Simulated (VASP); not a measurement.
# GaHCl₂O: constrained RPA: how the levels kept from screening move one pair's Coulomb integrals

GaHCl₂O, molecule in box, 5 atoms in the cell. PBE, constrained RPA for the effective Coulomb interaction; PAW potentials O_GW, Ga_d_GW, Cl_GW, H_GW (PBE set).

Room added around the molecule (Å): 8; Target states: HOMO and LUMO; Empty bands asked for: 384; Cutoff of the response function (eV): 80.

## Input

INCAR.step1:
```
  ALGO = Normal
  EDIFF = 1E-7
  ENCUT = 420
  GGA = PE
  ISMEAR = -1
  LASPH = True
  LCHARG = False
  LWAVE = True
  NELM = 150
  PREC = Accurate
  SIGMA = 0.02
```

INCAR.step2, as INCAR.step1 but for:
```
- NELM = 150
+ LOPTICS = True
+ NBANDS = 401
+ NELM = 40
+ NELMIN = 12
```

INCAR.step3:
```
  ALGO = CRPA
  ENCUT = 420
  ENCUTGW = 80
  GGA = PE
  ISMEAR = -1
  LASPH = True
  LCHARG = False
  LOCALIZED_BASIS = BLOCH
  LWAVE = False
  NBANDS = 404
  NTARGET_STATES = 17 18
  PREC = Accurate
  PRECFOCK = Fast
  SIGMA = 0.02
```

INCAR.step4, as INCAR.step3 but for:
```
+ NCRPA_BANDS = 17 18
```

INCAR.step5 to INCAR.step6 change the same tag again: NCRPA_BANDS = 16 17 18 19, 15 16 17 18 19 20.

KPOINTS:
```
k-points
0
Gamma
  1 1 1
```

POSCAR:
```
GaHCl2O
1.0
   10.9100000000      0.0000000000      0.0000000000
    0.0000000000     11.4700000000      0.0000000000
    0.0000000000      0.0000000000     10.2100000000
O Ga Cl H
1 1 2 1
Direct
    0.5191063300      0.6092720200      0.5288883400
    0.5066407000      0.4567785600      0.5103672900
    0.6332676400      0.3486355700      0.6083986300
    0.3667323600      0.3833871000      0.3916013700
    0.4577222700      0.6513644300      0.4807100800
```

Commands (each step's output is kept before the next begins):
```
cat potpaw_PBE.64/O_GW/POTCAR potpaw_PBE.64/Ga_d_GW/POTCAR potpaw_PBE.64/Cl_GW/POTCAR potpaw_PBE.64/H_GW/POTCAR > POTCAR
cp INCAR.step1 INCAR
mpirun -np 4 vasp_std > vasp.out
cp INCAR.step2 INCAR
mpirun -np 4 vasp_std > vasp.out
cp INCAR.step3 INCAR
mpirun -np 4 vasp_std > vasp.out
rm WFULL*.tmp
cp INCAR.step4 INCAR
mpirun -np 4 vasp_std > vasp.out
rm WFULL*.tmp
cp INCAR.step5 INCAR
mpirun -np 4 vasp_std > vasp.out
rm WFULL*.tmp
cp INCAR.step6 INCAR
mpirun -np 4 vasp_std > vasp.out
```

## Result

- Smallest screened Coulomb mean in the table (eV): 6.53
- Largest (eV): 6.68

The same integrals with different levels kept from screening:

| Transitions left out of the screening | Number of target states | Screened Coulomb mean (eV) | Screened exchange between states (eV) | Bare exchange between states (eV) |
|---|---|---|---|---|
| nothing | 2 | 6.53 | 0.15 | 0.17 |
| HOMO and LUMO (bands 17 to 18) | 2 | 6.53 | 0.15 | 0.17 |
| HOMO-1 to LUMO+1 (bands 16 to 19) | 2 | 6.63 | 0.15 | 0.17 |
| HOMO-2 to LUMO+2 (bands 15 to 20) | 2 | 6.68 | 0.15 | 0.17 |

Target levels:

| Band | Energy (eV) | Occupation |
|---|---|---|
| 17 | -7.48 | 1.00 |
| 18 | -2.32 | 0.00 |

Limits: another level lies only 0.02 eV from the targets, so small changes of the settings can swap it in.

VASP 6.6.1 took 225 s on 4 cores (AMD EPYC 7R13 (Zen 3)), a shared host.
